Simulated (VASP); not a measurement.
Level of theory: PBEsol GGA, VASP's PBE PAW potentials (set 64) (plane waves; VASP 6.6.1).

VASP ran on this input.

POSCAR:
```
Mo
1.0
 -1.5666520922   1.5666520922   1.5666520922
  1.5666520922  -1.5666520922   1.5666520922
  1.5666520922   1.5666520922  -1.5666520922
Mo
1
Cart
  0.0000000000   0.0000000000   0.0000000000
```

INCAR:
```
SYSTEM = Mo
PREC = Normal
ENCUT = 400
EDIFF = 1E-5
NELM = 100
ALGO = Fast
LREAL = .FALSE.
LASPH = .TRUE.
ISMEAR = 1
SIGMA = 0.1
GGA = PS
LMAXMIX = 4
LWAVE = .FALSE.
LCHARG = .FALSE.
NELMIN = 4
IBRION = 2
ISIF = 2
NSW = 20
EDIFFG = -0.03
```

File KPOINTS:
```
Automatic mesh
0
gamma
 18 18 18
0 0 0
```

POTCAR, in this order: Mo_sv (PBE.64 set). Program: vasp_std.

Output

### OSZICAR
```
       N       E                     dE             d eps       ncg     rms          rms(c)
DAV:   1     0.697437600810E+02    0.69744E+02   -0.72433E+03  4384   0.108E+03
DAV:   2    -0.115825520842E+02   -0.81326E+02   -0.78490E+02  4668   0.300E+02
DAV:   3    -0.125260571346E+02   -0.94351E+00   -0.93476E+00  4959   0.320E+01
DAV:   4    -0.125285216890E+02   -0.24646E-02   -0.24642E-02  4729   0.183E+00
DAV:   5    -0.125285324941E+02   -0.10805E-04   -0.10804E-04  4946   0.120E-01    0.164E+01
RMM:   6    -0.118727709239E+02    0.65576E+00   -0.10688E+00  4290   0.106E+01    0.486E+00
RMM:   7    -0.117805745710E+02    0.92196E-01   -0.38591E-01  4290   0.566E+00    0.123E+00
RMM:   8    -0.117766238155E+02    0.39508E-02   -0.21405E-02  4290   0.172E+00    0.306E-01
RMM:   9    -0.117760930888E+02    0.53073E-03   -0.27537E-03  4290   0.502E-01    0.498E-02
RMM:  10    -0.117760992216E+02   -0.61328E-05   -0.56788E-04  4290   0.225E-01    0.460E-02
RMM:  11    -0.117760992767E+02   -0.55107E-07   -0.33256E-05  3329   0.753E-02
   1 F= -.11776099E+02 E0= -.11776226E+02  d E =-.117761E+02
```

File OUTCAR:
```
------------------------ aborting loop because EDIFF is reached ----------------------------------------
  FORCE on cell =-STRESS in cart. coord.  units (eV):
  Direction    XX          YY          ZZ          XY          YZ          ZX
  --------------------------------------------------------------------------------------
  Total       -0.1376823     -0.1376823     -0.1376823      0.0000000      0.0000000     -0.0000000
  in kB      -14.3420417    -14.3420417    -14.3420417      0.0000000      0.0000000     -0.0000000
  external PRESSURE =     -14.3420417 kB  Pullay stress =       0.0000000 kB
  volume of cell :       15.38
      direct lattice vectors                 reciprocal lattice vectors
    -1.566652092  1.566652092  1.566652092     0.000000000  0.319151905  0.319151905
     1.566652092 -1.566652092  1.566652092     0.319151905  0.000000000  0.319151905
     1.566652092  1.566652092 -1.566652092     0.319151905  0.319151905  0.000000000
 POSITION                                       TOTAL-FORCE (eV/Angst)
 -----------------------------------------------------------------------------------
      0.00000      0.00000      0.00000        -0.000000      0.000000      0.000000
 -----------------------------------------------------------------------------------
    total drift:                               -0.000000     -0.000000      0.000000
  FREE ENERGIE OF THE ION-ELECTRON SYSTEM (eV)
  ---------------------------------------------------
  free  energy   TOTEN  =       -11.7760992767 eV

  energy  without entropy=      -11.7764802108  energy(sigma->0) =      -11.77622625

 reached required accuracy - stopping structural energy minimisation
```
(Selected blocks of OUTCAR.)

The compound is Mo in the bcc structure. The cell was held fixed in this run (ISIF = 2) and isn't at its equilibrium volume at these settings: the pressure of about -14 kB means that it would shrink if freed.
